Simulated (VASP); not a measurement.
# TlSn (Fm-3m) in VASP: relaxation of cell and atoms with PBE

Aim: the relaxation of cell and atoms of TlSn with PBE.

Everything below comes from runs of VASP 6.6.1. Logs are shortened: lines on timing, memory, paths and dates and some standing lists are left out, and cuts for length are marked.

### Step 1. The cell of the first run

It takes space group Fm-3m (No. 225, cubic). The conventional cell has a = 6.120 Å, b = 6.120 Å, c = 6.120 Å, α = 90.00°, β = 90.00°, γ = 90.00°. Tl (site symmetry m-3m) has 6 Sn at 3.06 Å within 4.0 Å. Sn (site symmetry m-3m) has 6 Tl at 3.06 Å within 4.0 Å.

### Step 2. Relaxation of cell and atoms, PBE

INCAR

```
PREC = Accurate ; ENCUT = 500
EDIFF = 1E-7 ; ISMEAR = -1
SIGMA = 0.05 ; LREAL = False
LASPH = True ; NELM = 120
ALGO = Normal ; ISIF = 3
LWAVE = False ; LCHARG = False
GGA = PE ; IBRION = 2
NSW = 80 ; EDIFFG = -0.02
GGA_COMPAT = False ; NELMIN = 4
```

KPOINTS

```
Automatic mesh
0
Gamma
  7 7 7
```

POSCAR

```
TlSn
1.0
    0.0000000000      3.0600000000      3.0600000000
    3.0600000000      0.0000000000      3.0600000000
    3.0600000000      3.0600000000      0.0000000000
Tl Sn
1 1
Direct
    0.0000000000      0.0000000000      0.0000000000
    0.5000000000      0.5000000000      0.5000000000
```

Potentials or basis: VASP PAW PBE potentials, release 64 (Tl_d, Sn_d).

Launch:

```
$ cat potpaw_PBE.64/Tl_d/POTCAR potpaw_PBE.64/Sn_d/POTCAR > POTCAR
$ mpirun -np 1 vasp_std > vasp.out
```

OUTCAR:

```text
PREC = Accurate
   ENCUT = 500
   EDIFF = 1E-7
   ISMEAR = -1
   LREAL = False
   LASPH = True
   NELM = 120
   ISIF = 3
   GGA = PE
   IBRION = 2
   NSW = 80
   EDIFFG = -0.02
   NELMIN = 4

 ion  position               nearest neighbor table
   1  0.000  0.000  0.000-   2 3.06   2 3.06   2 3.06   2 3.06   2 3.06   2 3.06
   2  0.500  0.500  0.500-   1 3.06   1 3.06   1 3.06   1 3.06   1 3.06   1 3.06

  LATTYP: Found a face centered cubic cell.
 ALAT       =     6.1200000000

  Lattice vectors:

 A1 = (   0.0000000000,   3.0600000000,   3.0600000000)
 A2 = (   3.0600000000,   0.0000000000,   3.0600000000)
 A3 = (   3.0600000000,   3.0600000000,   0.0000000000)

Analysis of symmetry for initial positions (statically):
=====================================================================
 Subroutine PRICEL returns:
 Original cell was already a primitive cell.

 Routine SETGRP: Setting up the symmetry group for a
 face centered cubic supercell.

 Subroutine GETGRP returns: Found 48 space group operations
 (whereof 48 operations were pure point group operations)
 out of a pool of 48 trial point group operations.

The static configuration has the point symmetry O_h .

Analysis of symmetry for dynamics (positions and initial velocities):
=====================================================================
 Subroutine PRICEL returns:
 Original cell was already a primitive cell.

 Routine SETGRP: Setting up the symmetry group for a
 face centered cubic supercell.

 Subroutine GETGRP returns: Found 48 space group operations
 (whereof 48 operations were pure point group operations)
 out of a pool of 48 trial point group operations.

The dynamic configuration has the point symmetry O_h .

 Subroutine INISYM returns: Found 48 space group operations
 (whereof 48 operations are pure point group operations),
 and found     1 'primitive' translations

----------------------------------------------------------------------------------------

                                     Primitive cell

  volume of cell :      57.3052

  direct lattice vectors                    reciprocal lattice vectors
     0.000000000  3.060000000  3.060000000    -0.163398693  0.163398693  0.163398693
     3.060000000  0.000000000  3.060000000     0.163398693 -0.163398693  0.163398693
     3.060000000  3.060000000  0.000000000     0.163398693  0.163398693 -0.163398693

  length of vectors
     4.327493501  4.327493501  4.327493501     0.283014838  0.283014838  0.283014838

  position of ions in fractional coordinates (direct lattice)
     0.000000000  0.000000000  0.000000000
     0.500000000  0.500000000  0.500000000

  ion indices of the primitive-cell ions
   primitive index   ion index
                 1           1
                 2           2

----------------------------------------------------------------------------------------

 KPOINTS: Automatic mesh

Automatic generation of k-mesh.
 Grid dimensions read from file:
 generate k-points for:    7    7    7

 Generating k-lattice:

  Cartesian coordinates                     Fractional coordinates (reciprocal lattice)
    -0.023342670  0.023342670  0.023342670     0.142857143  0.000000000  0.000000000
     0.023342670 -0.023342670  0.023342670     0.000000000  0.142857143  0.000000000
     0.023342670  0.023342670 -0.023342670     0.000000000  0.000000000  0.142857143

  Length of vectors
     0.040430691  0.040430691  0.040430691

  Shift w.r.t. Gamma in fractional coordinates (k-lattice)
     0.000000000  0.000000000  0.000000000

 Subroutine IBZKPT returns following result:
 ===========================================

 Found     20 irreducible k-points:

 Following reciprocal coordinates:
            Coordinates               Weight
  0.000000  0.000000  0.000000      1.000000
  0.142857  0.000000  0.000000      8.000000
  0.285714  0.000000  0.000000      8.000000
  0.428571  0.000000  0.000000      8.000000
  0.142857  0.142857  0.000000      6.000000
  0.285714  0.142857  0.000000     24.000000
[... 12 lines left out ...]
 -0.428571  0.428571  0.142857     24.000000
 -0.285714  0.428571  0.142857     24.000000
   k-points           NKPTS =     20   k-points in BZ     NKDIM =     20   number of bands    NBANDS=     17
   number of dos      NEDOS =    301   number of ions     NIONS =      2
   total plane-waves  NPLWV =  32768
   dimension x,y,z NGX =    32 NGY =   32 NGZ =   32
   dimension x,y,z NGXF=    64 NGYF=   64 NGZF=   64
   ions per type =               1   1
   NGX,Y,Z   is equivalent  to a cutoff of  12.29, 12.29, 12.29 a.u.
   NGXF,Y,Z  is equivalent  to a cutoff of  24.59, 24.59, 24.59 a.u.
 SYSTEM =  unknown system
   PREC   = accura    normal or accurate (medium, high low for compatibility)
   ISTART =      0    job   : 0-new  1-cont  2-samecut
   ICHARG =      2    charge: 1-file 2-atom 10-const
   ISPIN  =      1    spin polarized calculation?
   LNONCOLLINEAR =      F non collinear calculations
   LSORBIT =      F    spin-orbit coupling
   LASPH  =      T    aspherical Exc in radial PAW
   ENCUT  =  500.0 eV  36.75 Ry    6.06 a.u.   7.89  7.89  7.89*2*pi/ulx,y,z
   NELM   =    120;   NELMIN=  4; NELMDL= -5     # of ELM steps
   EDIFF  = 0.1E-06   stopping-criterion for ELM
   LREAL  =      F    real-space projection
   EDIFFG = -.2E-01   stopping-criterion for IOM
   NSW    =     80    number of steps for IOM
   IBRION =      2    ionic relax: 0-MD 1-quasi-New 2-CG
   NFREE  =      1    steps in history (QN), initial steepest desc. (CG)
   ISIF   =      3    stress and relaxation
   ISYM   =      2    0-nonsym 1-usesym 2-fastsym
   POTIM  = 0.5000    time-step for ionic-motion
   TEBEG  =    0.0;   TEEND  =   0.0 temperature during run
   PSTRESS=    0.0 pullay stress
   NELECT =      27.0000    total number of electrons
   NUPDOWN=      -1.0000    fix difference up-down
   EMIN   =  10.00;   EMAX   =-10.00  energy-range for DOS
   EFERMI =   0.00;   METHOD = LEGACY
   ISMEAR =    -1;   SIGMA  =   0.05  broadening in eV -4-tet -1-fermi 0-gaus
   EFERMI_NEDOS =   21; number of points for ismear=-14 and -15
   IALGO  =     38    algorithm
   IMIX   =      4    mixing-type and parameters
     AMIX     =   0.40;   BMIX     =  1.00
     AMIX_MAG =   1.60;   BMIX_MAG =  1.00
  volume/ion in A,a.u.               =      28.65       193.36
  Fermi-wavevector in a.u.,A,eV,Ry     =   1.273888  2.407300 22.079415  1.622791
  Thomas-Fermi vector in A             =   2.406687
   LORBIT       =      0    0 simple, 1 ext, 2 COOP (PROOUT), +10 PAW based schemes
   GGA     = PE    functional components
   LHFCALC =     F    Hartree Fock is set to
   AEXX    =    0.0000 exact exchange contribution
   IVDW    =     0    specifies the selected vdW correction
   LEPSILON=     F    determine dielectric tensor
   LRPA    =     F    only Hartree local field effects (RPA)
 conjugate gradient relaxation of ions
 non-spin polarized calculation
  energy-cutoff  :      500.00
  volume of cell :       57.31
 maximum number of plane-waves:      1468
   NGX = 15   NGY = 15   NGZ = 15

--------------------------------------- Ionic step        1  -------------------------------------------

 number of electron      26.9999986 magnetization

 Free energy of the ion-electron system (eV)
  ---------------------------------------------------
  ext. energy  EPLUGINS =         0.00000000
  ---------------------------------------------------
  free energy    TOTEN  =        -5.62616864 eV

  energy without entropy =       -5.61749602  energy(sigma->0) =       -5.62183233

 E-fermi :   6.9358     XC(G=0): -10.0590

 val. band max:        6.8215477700   @ k =   0.4286   0.2857   0.1429
 cond. band min:       6.9387127986   @ k =   0.2857   0.1429   0.0000
 fundamental gap:      0.1171650286
 Fermi energy:         6.9357910395

 k-point     1 :       0.0000    0.0000    0.0000
  band No.  band energies     occupation
      1     -14.6416      2.00000
      2     -14.6416      2.00000
      3     -14.6127      2.00000
      4     -14.6127      2.00000
      5     -14.6127      2.00000
      6      -4.6502      2.00000
[... 9 lines left out ...]
     16      13.4580      0.00000
     17      13.4580      0.00000

 k-point     2 :       0.1429    0.0000    0.0000
  band No.  band energies     occupation
      1     -14.6400      2.00000
      2     -14.6400      2.00000
      3     -14.6119      2.00000
      4     -14.6108      2.00000
      5     -14.6108      2.00000
      6      -4.6701      2.00000
[... 9 lines left out ...]
     16      12.3208      0.00000
     17      12.5070      0.00000
[... 407 lines left out ...]
 VOLUME and BASIS-vectors are now :
 -----------------------------------------------------------------------------
  energy-cutoff  :      500.00
  volume of cell :       62.41
      direct lattice vectors                 reciprocal lattice vectors
    -0.000000000  3.148220330  3.148220330    -0.158819888  0.158819888  0.158819888
     3.148220330 -0.000000000  3.148220330     0.158819888 -0.158819888  0.158819888
     3.148220330  3.148220330 -0.000000000     0.158819888  0.158819888 -0.158819888

 POSITION                                       TOTAL-FORCE (eV/Angst)
 -----------------------------------------------------------------------------------
      6.29644      6.29644      6.29644         0.000000     -0.000000      0.000000
      3.14822      3.14822      3.14822        -0.000000      0.000000     -0.000000
 -----------------------------------------------------------------------------------
    total drift:                                0.000000     -0.000000      0.000000

  FREE ENERGIE OF THE ION-ELECTRON SYSTEM (eV)
  ---------------------------------------------------
  free  energy   TOTEN  =        -5.6702226337 eV

  energy  without entropy=       -5.6602671104  energy(sigma->0) =       -5.66524487

--------------------------------------- Ionic step        3  -------------------------------------------

 number of electron      27.0000018 magnetization

 Free energy of the ion-electron system (eV)
  ---------------------------------------------------
  ext. energy  EPLUGINS =         0.00000000
  ---------------------------------------------------
  free energy    TOTEN  =        -5.67061199 eV

  energy without entropy =       -5.66084607  energy(sigma->0) =       -5.66572903

 E-fermi :   6.1247     XC(G=0):  -9.6930

 val. band max:        5.9991875802   @ k =   0.4286   0.2857   0.1429
 cond. band min:       6.1417816342   @ k =   0.2857   0.1429   0.0000
 fundamental gap:      0.1425940540
 Fermi energy:         6.1247305119

 k-point     1 :       0.0000    0.0000    0.0000
  band No.  band energies     occupation
      1     -15.4452      2.00000
      2     -15.4452      2.00000
      3     -15.4239      2.00000
      4     -15.4239      2.00000
      5     -15.4239      2.00000
      6      -5.3645      2.00000
[... 9 lines left out ...]
     16      12.3062      0.00000
     17      12.3062      0.00000

 k-point     2 :       0.1429    0.0000    0.0000
  band No.  band energies     occupation
      1     -15.4441      2.00000
      2     -15.4441      2.00000
      3     -15.4233      2.00000
      4     -15.4226      2.00000
      5     -15.4226      2.00000
      6      -5.3787      2.00000
[... 9 lines left out ...]
     16      11.2390      0.00000
     17      11.4083      0.00000
[... 371 lines left out ...]
 VOLUME and BASIS-vectors are now :
 -----------------------------------------------------------------------------
  energy-cutoff  :      500.00
  volume of cell :       61.92
      direct lattice vectors                 reciprocal lattice vectors
    -0.000000000  3.140040139  3.140040139    -0.159233633  0.159233633  0.159233633
     3.140040139 -0.000000000  3.140040139     0.159233633 -0.159233633  0.159233633
     3.140040139  3.140040139 -0.000000000     0.159233633  0.159233633 -0.159233633

 POSITION                                       TOTAL-FORCE (eV/Angst)
 -----------------------------------------------------------------------------------
      0.00000      0.00000      0.00000        -0.000000     -0.000000     -0.000000
      3.14004      3.14004      3.14004         0.000000      0.000000      0.000000
 -----------------------------------------------------------------------------------
    total drift:                                0.000000     -0.000000      0.000000

  FREE ENERGIE OF THE ION-ELECTRON SYSTEM (eV)
  ---------------------------------------------------
  free  energy   TOTEN  =        -5.6706119935 eV

  energy  without entropy=       -5.6608460725  energy(sigma->0) =       -5.66572903

 reached required accuracy - stopping structural energy minimisation
```

Run time: 34 s. Hardware: 1 thread of Intel Xeon Platinum 8375C at 2.90GHz (Ice Lake), shared host; peak memory 0.19 GiB.

What came out:

```
Free energy                           : -5.6706 eV
Relaxed volume                        : 30.96 Å³/atom
Relaxed cell                          : a = 4.441 Å, b = 4.441 Å, c = 4.441 Å, α = 60.00°, β = 60.00°, γ = 60.00°
Space group after relaxing (to 0.1 Å) : Fm-3m (No. 225)
Energy gained by relaxing             : 22.2 meV/atom
Ionic steps                           : 3
Pressure after relaxing               : 0.0 GPa
Band gap on the k mesh                : zero (an odd number of electrons rules out a gap without spin polarisation)
```

Step by step:
```tsv
step	energy change (eV)	largest force (eV/Å)	pressure (GPa)	volume (Å³)
1	0.0000	0.0000	3.34	57.31
2	-0.0441	0.0000	-0.26	62.41
3	-0.0444	0.0000	0.01	61.92
```

Final structure:
```cif
data_structure
_symmetry_space_group_name_H-M 'P 1'
_symmetry_Int_Tables_number 1
_cell_length_a 4.4407
_cell_length_b 4.4407
_cell_length_c 4.4407
_cell_angle_alpha 60.000
_cell_angle_beta 60.000
_cell_angle_gamma 60.000
_cell_volume 61.92
loop_
_atom_site_label
_atom_site_type_symbol
_atom_site_fract_x
_atom_site_fract_y
_atom_site_fract_z
_atom_site_occupancy
Tl1 Tl 0.00000 0.00000 0.00000 1
Sn1 Sn 0.50000 0.50000 0.50000 1
```

Caveat: spin-orbit coupling is left out, which moves the levels of the heavy elements.

The gap in the log of VASP goes by the Fermi energy; the results here count the filled bands.